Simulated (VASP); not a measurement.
Cd2TeO:

```
Cd Te O
1.0
     3.96907    0.00000    0.00000
     0.00000    3.96907    0.00000
     0.00000    0.00000    5.60919
Cd Te O
2 1 1
Direct
  0.00000 0.00000 0.50000
  0.50000 0.50000 0.00000
  0.00000 0.00000 0.00000
  0.50000 0.50000 0.50000
```

The cell was built by a generator and needn't be a form met in nature.

```yaml
Program: VASP 6.6.1
Task: relaxation of cell and atoms
Functional: PBE
Potentials_or_basis: VASP PAW PBE potentials, release 64 (Cd, Te, O)
Cutoff: 520 eV
k_mesh: 4 × 4 × 3
Occupations: gaussian, width 0.15 eV
Spin: no spin polarisation
```

At the start: pressure 0.3 GPa; volume 22.09 Å³/atom.

Problem. How do energy, volume and symmetry change on relaxing?

Solution. Over 3 steps the energy falls by 6.8 meV/atom and the volume is 22.33 Å³/atom (+1.1 %); space group P4/mmm (No. 123, to 0.05 Å).

Step by step:
```csv
step,energy change (eV),largest force (eV/Å),pressure (GPa),volume (Å³)
1,0.0000,0.0000,0.34,88.36
2,-0.0231,0.0000,0.01,88.95
3,-0.0274,0.0000,-0.25,89.33
```

Final structure:
```xyz
4
Lattice="4.0378 0.0000 0.0000 0.0000 4.0378 0.0000 0.0000 0.0000 5.4791" Properties=species:S:1:pos:R:3 pbc="T T T"
Cd    0.0000    0.0000    2.7395
Cd    2.0189    2.0189    0.0000
Te    0.0000    0.0000    0.0000
O     2.0189    2.0189    2.7395
```

Caveat: the k mesh is coarse (spacing up to 0.40 Å⁻¹), so the values aren't converged; the relaxation stopped at a loose force limit of 0.08 eV/Å, so its end isn't a converged minimum.

Time and hardware: the PBE cell relaxation behind this (4 atoms in its input) took 13 s of wall time on one MPI rank of AMD EPYC 9R45 (Zen 5). The command was `mpirun -np 1 vasp_std > vasp.out`. The host was shared, so the time is rough.
